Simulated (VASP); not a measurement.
VASP runs on CaIn (space group I4/mmm) share one base input (PBEsol GGA, plane waves, VASP's PBE PAW potentials (set 64)) and change the settings named in each case.

### POSCAR
```
CaIn
1
   -3.6741700000     3.6741700000     4.2131350000
    3.6741700000    -3.6741700000     4.2131350000
    3.6741700000     3.6741700000    -4.2131350000
Ca In
4 4
Direct
  0.7500000000   0.2500000000   0.5000000000
  0.2500000000   0.7500000000   0.5000000000
  0.7068000000   0.7068000000   0.0000000000
  0.2932000000   0.2932000000   0.0000000000
  0.7832300000   0.7832300000   0.5664600000
  0.2167700000   0.2167700000   0.4335400000
  0.7832300000   0.2167700000   0.0000000000
  0.2167700000   0.7832300000   0.0000000000
```

INCAR:
```
ALGO = Normal
EDIFF = 1E-6
ENCUT = 300
GGA = PS
ISIF = 2
ISMEAR = 0
LASPH = .TRUE.
LCHARG = .FALSE.
LMAXMIX = 4
LREAL = .FALSE.
LWAVE = .FALSE.
NELM = 100
PREC = Accurate
SIGMA = 0.1
SYSTEM = CaIn
```

**KPOINTS**
```
Automatic mesh
0
Gamma
3 3 3
0 0 0
```

POTCAR, in this order: Ca_sv In_d (PBE.64 set). Program: vasp_std.

| change | E(σ→0) (eV/atom) | pressure (GPa) | −TS (eV) |
|---|---|---|---|
| base run | -3.0696 | -1.73 | -0.0204 |
| GGA removed, POTCAR Ca_sv In_d (LDA.64 set) | -3.2603 | -3.52 | -0.0205 |
| GGA_COMPAT = .FALSE., LNONCOLLINEAR = .TRUE., LSORBIT = .TRUE., MAGMOM = 0.0 0.0 0.0 0.0 0.0 0.0 0.0 0.0 0.0 0.0 0.0 0.0 0.0 0.0 0.0 0.0 0.0 0.0 0.0 0.0 0.0 0.0 0.0 0.0, program vasp_ncl | -3.0911 | -1.77 | -0.0206 |
| KPOINTS 7×7×7 Γ-centred mesh | -3.0694 | -1.74 | -0.0185 |
 Energies of different potentials or functionals have different zeros.

The structure comes from a computed database's CaIn entry (I4/mmm); how it stands against other phases isn't given here. The cell was not relaxed at this level.
